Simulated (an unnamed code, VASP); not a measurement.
**Cross-check of Mo2C between VASP and the unnamed code**

Wanted: the spread between two codes on one cell, functional and k mesh. The cell is taken from a series of runs on this material, whose earlier steps may have relaxed, scaled, displaced or heated it; both programs get it as it stands.

Main program and level: unnamed code; plane waves, with VASP 6.6.1 beside it; PBEsol.

## Step 1: The starting structure

The cell holds 3 atoms: 1 C and 2 Mo. Cell: a = 3.108 Å, b = 3.108 Å, c = 28.600 Å, α = 90.0°, β = 90.0°, γ = 120.0°. Vacuum lies along c.

## Step 2: VASP: zone-centre phonons, PBEsol

Second derivatives magnify differences that forces hide, and they need a tight electronic threshold.

Lines of VASP's logs that name or quote its potential files are left out.

INCAR

```
SYSTEM = Mo2C
PREC = Accurate
ENCUT = 600
EDIFF = 1E-08
NELM = 120
ISMEAR = 1
SIGMA = 0.2
LREAL = .FALSE.
ALGO = Normal
GGA = PS
NBANDS = 22
LASPH = .TRUE.
LORBIT = 11
LWAVE = .FALSE.
LCHARG = .FALSE.
ISIF = 2
IBRION = 8
GGA_COMPAT = .FALSE.
NELMDL = -8
KPAR = 2
```

POSCAR

```
Mo2C
1.0
    3.1078938734      0.0000000000      0.0000000000
   -1.5539469367      2.6915150466      0.0000000000
    0.0000000000      0.0000000000     28.6000000000
C Mo
1 2
Direct
    0.0000000000      0.0000000000      0.3496503497
    0.3333333333      0.6666666667      0.3869194437
    0.6666666667      0.3333333333      0.3123812557
```

KPOINTS

```
Automatic mesh
0
Gamma
18 18 1
0 0 0
```

The projector-augmented-wave data sets are C and Mo_sv (PBE family, release 64).

The run is started by

```
mpirun -np 2 vasp_std
```

Numbers of over 12 decimals in the logs are rounded to 6 here.

Output:

```text
[banner, memory and clock lines left out]
running    2 mpi-ranks, on    1 nodes
 distrk:  each k-point on    1 cores,    2 groups
 distr:  one band on    1 cores,    1 groups

 POSCAR found type information on POSCAR C Mo
 POSCAR found :  2 types and       3 ions
|                                                                             |
|               ----> ADVICE to this user running VASP <----                  |
|                                                                             |
|     You enforced a specific xc type in the INCAR file but a different       |
|     [... a line on the potential file left out ...]
|     I HOPE YOU KNOW WHAT YOU ARE DOING!                                     |
|                                                                             |

 LDA part: xc-table for (Slater+PW92), standard interpolation
 POSCAR, INCAR and KPOINTS ok, starting setup
 FFT: planning ... GRIDC
 FFT: planning ... GRID_SOFT
 FFT: planning ... GRID
 WAVECAR not read
 entering main loop
       N       E                     dE             d eps       ncg     rms          rms(c)
DAV:   1     0.277629246354E+03    0.27763E+03   -0.18773E+04  2212   0.128E+03
DAV:   2    -0.184679646126E+02   -0.29610E+03   -0.28605E+03  2184   0.325E+02
DAV:   3    -0.353016705957E+02   -0.16834E+02   -0.16009E+02  2014   0.693E+01
DAV:   4    -0.359199768625E+02   -0.61831E+00   -0.60444E+00  2136   0.118E+01
DAV:   5    -0.359363501065E+02   -0.16373E-01   -0.16357E-01  2008   0.174E+00
DAV:   6    -0.359371631178E+02   -0.81301E-03   -0.81286E-03  2264   0.323E-01
DAV:   7    -0.359371673408E+02   -0.42231E-05   -0.42228E-05  2072   0.295E-02
DAV:   8    -0.359371674686E+02   -0.12773E-06   -0.12784E-06  2262   0.399E-03    0.353E+01
DAV:   9    -0.307077659996E+02    0.52294E+01   -0.28948E+01  1856   0.337E+01    0.654E+00
DAV:  10    -0.305428868097E+02    0.16488E+00   -0.10847E+00  1928   0.755E+00    0.421E+00
DAV:  11    -0.305028250682E+02    0.40062E-01   -0.19451E-01  2006   0.237E+00    0.532E-01
DAV:  12    -0.304974505942E+02    0.53745E-02   -0.31222E-02  1976   0.865E-01    0.229E-01
DAV:  13    -0.304971844392E+02    0.26616E-03   -0.30623E-03  2020   0.390E-01    0.107E-01
DAV:  14    -0.304975499949E+02   -0.36556E-03   -0.25383E-04  2174   0.903E-02    0.416E-02
[...]
DAV:  21    -0.304988393535E+02   -0.87035E-05   -0.14233E-07  1734   0.144E-03    0.557E-04
DAV:  22    -0.304988525530E+02   -0.13200E-04   -0.86354E-07  1656   0.169E-03    0.392E-04
DAV:  23    -0.304988580523E+02   -0.54992E-05   -0.16560E-07  1692   0.112E-03    0.276E-04
DAV:  24    -0.304988604021E+02   -0.23499E-05   -0.74467E-08  1518   0.594E-04    0.121E-04
DAV:  25    -0.304988610647E+02   -0.66257E-06   -0.12728E-08  1450   0.273E-04    0.343E-05
DAV:  26    -0.304988612916E+02   -0.22692E-06   -0.48091E-09  1374   0.168E-04    0.243E-05
DAV:  27    -0.304988613424E+02   -0.50772E-07   -0.73695E-10  1262   0.861E-05    0.169E-05
DAV:  28    -0.304988613484E+02   -0.60172E-08    0.38695E-10  1228   0.568E-05
   1 F= -.30498861E+02 E0= -.30494141E+02  d E =-.141603E-01
 Linear response reoptimize wavefunctions to high precision
DAV:   1    -0.304988613479E+02    0.49477E-09    0.55515E-10  1306   0.330E-05
DAV:   2    -0.304988613479E+02    0.25466E-10    0.66213E-10  1234   0.114E-05
 Linear response DOF=           4
 Linear response progress:
  Degree of freedom:   1/  4
       N       E                     dE             d eps       ncg     rms          rms(c)
RMM:   1    -0.127223447633E+00   -0.12722E+00    0.21654E-02  8682   0.188E+00
RMM:   2    -0.116275576352E+00    0.10948E-01   -0.14515E-02  6281   0.476E-01    0.307E-01
RMM:   3    -0.116669021222E+00   -0.39344E-03   -0.18084E-03  6298   0.192E-01    0.166E-01
RMM:   4    -0.117560454455E+00   -0.89143E-03   -0.81634E-04  6410   0.136E-01    0.198E-02
RMM:   5    -0.117431772547E+00    0.12868E-03   -0.51446E-05  6567   0.388E-02    0.539E-03
RMM:   6    -0.117427850033E+00    0.39225E-05   -0.67396E-06  7619   0.103E-02    0.186E-03
RMM:   7    -0.117422504906E+00    0.53451E-05   -0.41417E-07  6713   0.252E-03    0.356E-04
RMM:   8    -0.117426051507E+00   -0.35466E-05   -0.54204E-08  7653   0.834E-04    0.162E-04
RMM:   9    -0.117427146816E+00   -0.10953E-05   -0.64864E-08  7658   0.281E-04    0.294E-05
RMM:  10    -0.117427483822E+00   -0.33701E-06   -0.29109E-09  7216   0.812E-05    0.115E-05
RMM:  11    -0.117427419087E+00    0.64735E-07    0.58118E-09  7049   0.329E-05    0.577E-06
RMM:  12    -0.117427450043E+00   -0.30956E-07   -0.11603E-09  7631   0.145E-05    0.903E-07
RMM:  13    -0.117427445066E+00    0.49771E-08   -0.79301E-10  6999   0.740E-06    0.297E-07
 first order change of Fermi-energy   0.47501E-03
 force on displaced ion       1 direction 1 : -15.690   0.000   0.000
 Linear response progress:
  Degree of freedom:   2/  4
       N       E                     dE             d eps       ncg     rms          rms(c)
RMM:   1    -0.147538751889E+00   -0.14754E+00    0.39708E-02  3960   0.182E+00
RMM:   2    -0.138126336718E+00    0.94124E-02   -0.12233E-02  2502   0.494E-01    0.562E-01
RMM:   3    -0.140626035722E+00   -0.24997E-02   -0.43360E-03  2416   0.328E-01    0.533E-01
RMM:   4    -0.140137473033E+00    0.48856E-03   -0.57121E-03  2607   0.320E-01    0.301E-01
RMM:   5    -0.139031439433E+00    0.11060E-02   -0.92206E-04  2200   0.151E-01    0.247E-02
RMM:   6    -0.138940016960E+00    0.91422E-04   -0.45654E-05  2838   0.344E-02    0.748E-03
RMM:   7    -0.138892086786E+00    0.47930E-04   -0.48760E-06  2523   0.102E-02    0.249E-03
RMM:   8    -0.138890045646E+00    0.20411E-05   -0.74223E-07  2970   0.335E-03    0.750E-04
RMM:   9    -0.138890356834E+00   -0.31119E-06   -0.67104E-08  2592   0.115E-03    0.222E-04
RMM:  10    -0.138889823118E+00    0.53372E-06    0.27040E-09  2816   0.397E-04    0.120E-04
RMM:  11    -0.138890361852E+00   -0.53873E-06   -0.45241E-08  2814   0.148E-04    0.504E-05
RMM:  12    -0.138890374195E+00   -0.12343E-07    0.26680E-09  2587   0.853E-05    0.236E-05
RMM:  13    -0.138890296212E+00    0.77983E-07   -0.46825E-09  2841   0.547E-05    0.191E-05
RMM:  14    -0.138890272730E+00    0.23482E-07    0.35694E-09  2865   0.549E-05    0.744E-06
RMM:  15    -0.138890277868E+00   -0.51384E-08    0.69623E-09  2675   0.175E-05    0.382E-06
 first order change of Fermi-energy  -0.45611E-02
 force on displaced ion       1 direction 3 :  -0.000   0.000 -14.128
 Linear response progress:
  Degree of freedom:   3/  4
       N       E                     dE             d eps       ncg     rms          rms(c)
RMM:   1    -0.770140217044E+00   -0.77014E+00    0.37622E+00  7378   0.209E+01
RMM:   2    -0.561606942836E+00    0.20853E+00   -0.30852E-01 10486   0.401E+00    0.220E-01
RMM:   3    -0.560877506694E+00    0.72944E-03   -0.10899E-02 14500   0.600E-01    0.130E-01
RMM:   4    -0.559619784076E+00    0.12577E-02   -0.15852E-03 15668   0.215E-01    0.356E-02
RMM:   5    -0.559558808397E+00    0.60976E-04   -0.28535E-04 16703   0.720E-02    0.164E-02
RMM:   6    -0.559592579139E+00   -0.33771E-04   -0.21412E-04 15220   0.315E-02    0.112E-02
RMM:   7    -0.559678249702E+00   -0.85671E-04   -0.26356E-04 14431   0.191E-02    0.264E-03
RMM:   8    -0.559748827016E+00   -0.70577E-04   -0.18647E-04 14676   0.106E-02    0.951E-04
RMM:   9    -0.559754169563E+00   -0.53425E-05   -0.10185E-04 16281   0.464E-03    0.245E-04
RMM:  10    -0.559752946615E+00    0.12229E-05   -0.63340E-05 16847   0.242E-03    0.992E-05
RMM:  11    -0.559752471195E+00    0.47542E-06   -0.40543E-05 15716   0.142E-03    0.694E-05
RMM:  12    -0.559753580593E+00   -0.11094E-05   -0.25790E-05 15662   0.935E-04    0.354E-05
RMM:  13    -0.559754292312E+00   -0.71172E-06   -0.15958E-05 16198   0.591E-04    0.254E-05
RMM:  14    -0.559754868643E+00   -0.57633E-06   -0.10027E-05 15859   0.383E-04    0.143E-05
[...]
RMM:  19    -0.559755499590E+00   -0.77465E-07   -0.10997E-06 16357   0.549E-05    0.116E-06
RMM:  20    -0.559755538570E+00   -0.38981E-07   -0.70436E-07 16363   0.393E-05    0.291E-07
RMM:  21    -0.559755526826E+00    0.11744E-07   -0.46298E-07 14511   0.287E-05    0.103E-06
RMM:  22    -0.559755534582E+00   -0.77555E-08   -0.31583E-07 13708   0.229E-05    0.103E-06
RMM:  23    -0.559755525284E+00    0.92979E-08   -0.21197E-07 11441   0.190E-05    0.180E-06
RMM:  24    -0.559755540581E+00   -0.15297E-07   -0.14853E-07 12983   0.169E-05    0.130E-06
RMM:  25    -0.559755556573E+00   -0.15992E-07   -0.93827E-08 14909   0.156E-05    0.536E-07
RMM:  26    -0.559755557024E+00   -0.45117E-09   -0.65321E-08 10605   0.138E-05    0.592E-07
 first order change of Fermi-energy   0.20946E-03
 force on displaced ion       2 direction 1 :  -8.799  -0.007  -0.002
 Linear response progress:
  Degree of freedom:   4/  4
       N       E                     dE             d eps       ncg     rms          rms(c)
RMM:   1    -0.978422327233E+00   -0.97842E+00    0.39519E+00  1684   0.211E+01
RMM:   2    -0.770045971207E+00    0.20838E+00   -0.32574E-01  2354   0.405E+00    0.534E-01
RMM:   3    -0.770890574529E+00   -0.84460E-03   -0.74521E-03  2919   0.589E-01    0.351E-01
RMM:   4    -0.776501505133E+00   -0.56109E-02   -0.11303E-02  3034   0.493E-01    0.585E-01
RMM:   5    -0.768972376455E+00    0.75291E-02   -0.35729E-03  2578   0.282E-01    0.442E-02
RMM:   6    -0.769023923061E+00   -0.51547E-04   -0.30717E-04  3319   0.808E-02    0.276E-02
RMM:   7    -0.769093117033E+00   -0.69194E-04   -0.61329E-05  3223   0.313E-02    0.484E-03
RMM:   8    -0.769146311669E+00   -0.53195E-04    0.11271E-06  3346   0.136E-02    0.243E-03
RMM:   9    -0.769156829976E+00   -0.10518E-04    0.12451E-06  3546   0.556E-03    0.101E-03
RMM:  10    -0.769159403081E+00   -0.25731E-05   -0.55150E-07  3494   0.257E-03    0.342E-04
RMM:  11    -0.769160463468E+00   -0.10604E-05   -0.23502E-08  3477   0.125E-03    0.171E-04
RMM:  12    -0.769163102176E+00   -0.26387E-05   -0.14268E-07  3132   0.906E-04    0.147E-04
RMM:  13    -0.769163402188E+00   -0.30001E-06   -0.43467E-07  3616   0.488E-04    0.734E-05
RMM:  14    -0.769164887224E+00   -0.14850E-05   -0.66835E-08  3119   0.409E-04    0.443E-05
RMM:  15    -0.769165572101E+00   -0.68488E-06   -0.18158E-07  3285   0.231E-04    0.206E-05
RMM:  16    -0.769165697856E+00   -0.12576E-06   -0.45098E-08  3503   0.147E-04    0.149E-05
RMM:  17    -0.769165547452E+00    0.15040E-06   -0.22476E-08  3269   0.100E-04    0.123E-05
RMM:  18    -0.769165602806E+00   -0.55354E-07   -0.37204E-08  3149   0.785E-05    0.482E-06
RMM:  19    -0.769165642469E+00   -0.39663E-07   -0.17973E-08  3394   0.469E-05    0.328E-06
RMM:  20    -0.769165649441E+00   -0.69717E-08   -0.16249E-08  3168   0.342E-05    0.114E-06
 first order change of Fermi-energy  -0.40002E+00
 force on displaced ion       2 direction 3 :   0.000  -0.000 -14.918
 Linear response finished
```

OUTCAR, selected parts (step 2):

```text
ion  position               nearest neighbor table
   1  0.000  0.000  0.350-   2 2.09   3 2.09   2 2.09   3 2.09   3 2.09   2 2.09
   2  0.333  0.667  0.387-   1 2.09   1 2.09   1 2.09   3 2.79   3 2.79   3 2.79
   3  0.667  0.333  0.312-   1 2.09   1 2.09   1 2.09   2 2.79   2 2.79   2 2.79

  LATTYP: Found a hexagonal cell.
 ALAT       =     3.1078938734
 C/A-ratio  =     9.2023734288

 Subroutine GETGRP returns: Found 12 space group operations
 (whereof  6 operations were pure point group operations)

The static configuration has the point symmetry C_3v.
 The point group associated with its full space group is D_3d.

 Found     37 irreducible k-points:

   k-points           NKPTS =     37   k-points in BZ     NKDIM =     37   number of bands    NBANDS=     22

   dimension x,y,z NGX =    28 NGY =   28 NGZ =  240
   dimension x,y,z NGXF=    56 NGYF=   56 NGZF=  480

   ENCUT  =  600.0 eV  44.10 Ry    6.64 a.u.   6.21  6.21 57.12*2*pi/ulx,y,z

   NELECT =      32.0000    total number of electrons

 k-points in reciprocal lattice and weights: Automatic mesh
   0.00000000  0.00000000  0.00000000       0.003
   0.05555556 -0.00000000  0.00000000       0.019
   0.11111111 -0.00000000  0.00000000       0.019
   0.16666667  0.00000000  0.00000000       0.019
   0.22222222 -0.00000000  0.00000000       0.019
   0.27777778 -0.00000000  0.00000000       0.019
   0.33333333 -0.00000000  0.00000000       0.019
   0.38888889 -0.00000000  0.00000000       0.019
   0.44444444 -0.00000000  0.00000000       0.019
[...]
0.33333333  0.27777778  0.00000000       0.037
   0.33333333  0.33333333  0.00000000       0.006

 average (electrostatic) potential at core
       1 -57.8778       2 -83.9339       3 -83.9339

  Total       -3.2878953     -3.2878953      0.0401980      0.0000000     -0.0000000     -0.0000000
  in kB      -22.0190984    -22.0190984      0.2692069      0.0000000     -0.0000000     -0.0000000
  external PRESSURE =     -14.5896633 kB  Pullay stress =       0.0000000 kB

  energy-cutoff  :      600.00
  volume of cell :      239.24
      direct lattice vectors                 reciprocal lattice vectors
     3.107893873  0.000000000  0.000000000     0.321761309  0.185768978  0.000000000
    -1.553946937  2.691515047  0.000000000     0.000000000  0.371537956  0.000000000
     0.000000000  0.000000000 28.600000000     0.000000000  0.000000000  0.034965035

 POSITION                                       TOTAL-FORCE (eV/Angst)
 -----------------------------------------------------------------------------------
      0.00000      0.00000     10.00000        -0.000000      0.000000      0.000000
     -0.00000      1.79434     11.06590         0.000000     -0.000000      0.040293
      1.55395      0.89717      8.93410        -0.000000      0.000000     -0.040293
 -----------------------------------------------------------------------------------
    total drift:                                0.000000     -0.000000     -0.000030

 Eigenvectors and eigenvalues of the dynamical matrix
 ----------------------------------------------------

   1 f  =   18.416263 THz   115.712793 2PiTHz  614.300412 cm-1    76.163510 meV
             X         Y         Z           dx          dy          dz
      0.000000  0.000000 10.000000     0.970207   -0.000000   -0.000000
     -0.000000  1.794343 11.065896    -0.171315    0.000000    0.000000
      1.553947  0.897172  8.934104    -0.171315    0.000000   -0.000000

   2 f  =   18.416263 THz   115.712793 2PiTHz  614.300412 cm-1    76.163510 meV
             X         Y         Z           dx          dy          dz
      0.000000  0.000000 10.000000     0.000000    0.970207   -0.000000
     -0.000000  1.794343 11.065896    -0.000000   -0.171315   -0.000000
      1.553947  0.897172  8.934104    -0.000000   -0.171315    0.000000

   3 f  =   17.476231 THz   109.806400 2PiTHz  582.944327 cm-1    72.275853 meV
             X         Y         Z           dx          dy          dz
      0.000000  0.000000 10.000000    -0.000000    0.000000    0.970172
     -0.000000  1.794343 11.065896     0.000000   -0.000000   -0.171415
      1.553947  0.897172  8.934104    -0.000000    0.000000   -0.171415

   4 f  =    7.619448 THz    47.874402 2PiTHz  254.157420 cm-1    31.511490 meV
             X         Y         Z           dx          dy          dz
      0.000000  0.000000 10.000000    -0.000000   -0.000000    0.000000
     -0.000000  1.794343 11.065896     0.000000    0.000000   -0.707107
      1.553947  0.897172  8.934104    -0.000000   -0.000000    0.707107

   5 f  =    4.991977 THz    31.365514 2PiTHz  166.514418 cm-1    20.645147 meV
             X         Y         Z           dx          dy          dz
      0.000000  0.000000 10.000000    -0.000000    0.000000    0.000000
     -0.000000  1.794343 11.065896    -0.707107    0.000007   -0.000000
      1.553947  0.897172  8.934104     0.707107   -0.000007    0.000000

   6 f  =    4.991977 THz    31.365514 2PiTHz  166.514418 cm-1    20.645147 meV
             X         Y         Z           dx          dy          dz
      0.000000  0.000000 10.000000     0.000000   -0.000000   -0.000000
     -0.000000  1.794343 11.065896     0.000007    0.707107   -0.000000
      1.553947  0.897172  8.934104    -0.000007   -0.707107   -0.000000

   7 f/i=    0.005298 THz     0.033288 2PiTHz    0.176718 cm-1     0.021910 meV
             X         Y         Z           dx          dy          dz
      0.000000  0.000000 10.000000     0.000000    0.000000    0.242418
     -0.000000  1.794343 11.065896     0.000000    0.000000    0.686015
      1.553947  0.897172  8.934104     0.000000    0.000000    0.686015

   8 f/i=    0.008269 THz     0.051958 2PiTHz    0.275836 cm-1     0.034199 meV
             X         Y         Z           dx          dy          dz
      0.000000  0.000000 10.000000    -0.039730   -0.238996    0.000000
     -0.000000  1.794343 11.065896    -0.112501   -0.676753    0.000000
      1.553947  0.897172  8.934104    -0.112501   -0.676753    0.000000

   9 f/i=    0.008269 THz     0.051958 2PiTHz    0.275836 cm-1     0.034199 meV
             X         Y         Z           dx          dy          dz
      0.000000  0.000000 10.000000     0.238996   -0.039730    0.000000
     -0.000000  1.794343 11.065896     0.676753   -0.112501    0.000000
      1.553947  0.897172  8.934104     0.676753   -0.112501    0.000000

 ELASTIC MODULI CONTR FROM IONIC RELAXATION (kBar)
 Direction    XX          YY          ZZ          XY          YZ          ZX
 --------------------------------------------------------------------------------
 XX        -308.4548   -272.4545   -317.4494      0.0000    -39.3576      0.0000
 YY        -272.4545   -308.4548   -317.4494     -0.0000     39.3576     -0.0000
 ZZ        -317.4494   -317.4494   -346.9532      0.0000     -0.0000      0.0000
 XY           0.0000     -0.0000      0.0000    -18.0002      0.0000    -48.9589
 YZ         -39.3576     39.3576     -0.0000      0.0000    -86.0560      0.0000
 ZX           0.0000     -0.0000      0.0000    -48.9589      0.0000   -133.1640
 --------------------------------------------------------------------------------
```

[end of part 1 of 2]

[Lines on the potential files, build, host, timing and source positions are cut from VASP's logs without a mark.]

[Logs are printed without paths, hosts, clocks, repeated set-up lines and the standing remarks that a program may print on its own settings, such as how far it seeks lower states.]

[Hosts, paths, dates, database ids (printed as entryN), source tags and the programs' standing remarks are cut or masked in the printed files.]

[VASP runs that did not converge can be left out without a line of their own.]
